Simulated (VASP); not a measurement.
Computed with optB88-vdW, VASP's PBE PAW potentials (set 64) (plane waves; VASP 6.6.1).

VASP input:

POSCAR:
```
InSb
6.614840
  0.0000000000   0.5000000376   0.5000000376
  0.5000000376   0.0000000000   0.5000000376
  0.5000000376   0.5000000376   0.0000000000
In Sb
1 1
Cart
  1.0000000752   1.0000000752   1.0000000752
  0.2500000188   0.2500000188   0.2500000188
```

**INCAR**
```
! general
SYSTEM   = InSb
PREC     = Accurate
ENCUT    = 520   ! plane-wave cut-off (eV)
LREAL    = .FALSE.   ! projection in real space or not
LASPH    = .TRUE.
ICHARG   = 11   ! fixed density

! electronic loop
EDIFF    = 1E-7   ! SCF stop (eV)
NELM     = 100   ! most electronic steps
ALGO     = Normal
LMAXMIX  = 4

! smearing
ISMEAR   = 0   ! Gaussian
SIGMA    = 0.05   ! width (eV)

! functional
GGA      = BO
LUSE_VDW = .TRUE.
AGGAC    = 0.0
PARAM1   = 0.1833333333
PARAM2   = 0.22

! output
LWAVE    = .FALSE.
LCHARG   = .FALSE.
LORBIT   = 11   ! lm-projected
```

**KPOINTS**
```
k-points along high-symmetry lines
15
Line-mode
Reciprocal
  0.000000   0.000000   0.000000 ! GAMMA
 -0.500000  -0.500000   0.000000 ! X

 -0.500000  -0.500000   0.000000 ! X
 -0.375000  -0.375000   0.250000 ! U

 -0.375000  -0.000000   0.375000 ! K
  0.000000   0.000000   0.000000 ! GAMMA

  0.000000   0.000000   0.000000 ! GAMMA
  0.000000   0.000000   0.500000 ! L

  0.000000   0.000000   0.500000 ! L
 -0.500000  -0.250000   0.250000 ! W

 -0.500000  -0.250000   0.250000 ! W
 -0.500000  -0.500000   0.000000 ! X
```

POTCAR, in this order: In_d Sb (PBE.64 set). Program: vasp_std. Read from the step before: CHGCAR.

Output of the run:

File OSZICAR:
```
       N       E                     dE             d eps       ncg     rms          rms(c)
DAV:   1     0.116791437972E+03    0.11679E+03   -0.80770E+03  2340   0.136E+03
DAV:   2     0.739913969128E+01   -0.10939E+03   -0.10693E+03  2430   0.306E+02
DAV:   3    -0.294252265894E+00   -0.76934E+01   -0.75132E+01  3040   0.873E+01
DAV:   4    -0.508371101545E+00   -0.21412E+00   -0.21360E+00  2853   0.173E+01
DAV:   5    -0.518668985827E+00   -0.10298E-01   -0.10297E-01  3451   0.308E+00
DAV:   6    -0.518860096100E+00   -0.19111E-03   -0.19111E-03  2955   0.405E-01
DAV:   7    -0.518868851867E+00   -0.87558E-05   -0.87554E-05  3510   0.784E-02
DAV:   8    -0.518868957034E+00   -0.10517E-06   -0.10538E-06  2808   0.942E-03
DAV:   9    -0.518868959242E+00   -0.22085E-08   -0.21873E-08  1980   0.177E-03
   1 F= -.51886896E+00 E0= -.51732312E+00  d E =-.309167E-02
```

OUTCAR:
```
 val. band max:        4.3446559239   @ k =   0.0000   0.0000   0.0000

 cond. band min:       4.5043348675   @ k =   0.0000   0.0000   0.0357



 k-point     1 :       0.0000    0.0000    0.0000
  band No.  band energies     occupation
      1     -10.1874      2.00000
      2     -10.1874      2.00000
      3     -10.1874      2.00000
      4     -10.1171      2.00000
      5     -10.1171      2.00000
      6      -6.0395      2.00000
      7       3.6415      2.00000
      8       4.3447      1.45842
      9       4.3447      1.45842
     10       4.3447      1.45841
     11       7.2837      0.00000
     12       7.2837      0.00000
     13       7.2837      0.00000

 k-point     2 :      -0.0357   -0.0357    0.0000
  band No.  band energies     occupation
      1     -10.1883      2.00000
      2     -10.1870      2.00000
      3     -10.1870      2.00000
      4     -10.1172      2.00000
      5     -10.1170      2.00000
      6      -6.0254      2.00000
      7       3.3870      2.00000
      8       4.2933      1.96079
      9       4.2933      1.96079
     10       4.5940      0.00000
     11       7.2276      0.00000
     12       7.3532      0.00000
     13       7.3532      0.00000

 k-point     3 :      -0.0714   -0.0714    0.0000
  band No.  band energies     occupation
      1     -10.1909      2.00000
      2     -10.1858      2.00000
      3     -10.1858      2.00000
      4     -10.1176      2.00000
      5     -10.1167      2.00000
      6      -5.9831      2.00000
      7       2.9459      2.00000
      8       4.1534      2.00000
      9       4.1534      2.00000
     10       5.0151      0.00000
     11       7.0827      0.00000
     12       7.5477      0.00000
     13       7.5477      0.00000

 k-point     4 :      -0.1071   -0.1071    0.0000
  band No.  band energies     occupation
      1     -10.1949      2.00000
      2     -10.1838      2.00000
      3     -10.1838      2.00000
      4     -10.1183      2.00000
...
```

The density is held fixed in this step, so its total energy and stress have no physical meaning. Unless said otherwise, spin-orbit coupling is left out, though it shifts the bands of the heavy elements here.

The two band edges printed at the top of OUTCAR don't give a gap: bands 8 to 10 are degenerate at Γ, and 18 electrons fill only nine bands, so the gap is zero here. The s-like conduction state has fallen below the p-like valence top (band 7 at Γ), whereas real InSb is a narrow-gap semiconductor.

The compound is InSb in the zinc blende structure. It was relaxed first, which changed the volume by +6 %.
